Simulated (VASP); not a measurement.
Calculation: revPBE GGA, VASP's PBE PAW potentials (set 64) (plane waves; VASP).

The input files of a VASP run:

**INCAR**
```
# general
SYSTEM  = Cu3Au
PREC    = Accurate
ENCUT   = 520
LREAL   = F
LASPH   = T

# electronic loop
EDIFF   = 1E-7
NELM    = 100
ALGO    = Normal
LMAXMIX = 6

# smearing
ISMEAR  = -5

# functional
GGA     = RE

# ions
ISIF    = 2

# output
LWAVE   = F
LCHARG  = T
LORBIT  = 11
NEDOS   = 601
```

KPOINTS:
```
Automatic mesh
0
Gamma
9 9 9
0 0 0
```

File POSCAR:
```
Cu3Au
1
    3.8125706541     0.0000000000     0.0000000000
    0.0000000000     3.8125706541     0.0000000000
    0.0000000000     0.0000000000     3.8125706541
Cu Au
3 1
Direct
  0.0000000000   0.5000000000   0.5000000000
  0.5000000000   0.0000000000   0.5000000000
  0.5000000000   0.5000000000   0.0000000000
  0.0000000000   0.0000000000   0.0000000000
```

POTCAR, in this order: Cu Au (PBE.64 set). Program: vasp_std.

What will the output report for the number of irreducible k-points (NKPTS), largest plane-wave count, number of space-group operations, FFT grid (NGX, NGY, NGZ)?

The number of irreducible k-points (NKPTS) comes out as 35, the largest plane-wave count is 1507 and the number of space-group operations is 48. The FFT grid (NGX, NGY, NGZ) is 28 × 28 × 28.

The compound is Cu3Au in the L1_2 structure. It was relaxed first, which changed the volume by +5 %.
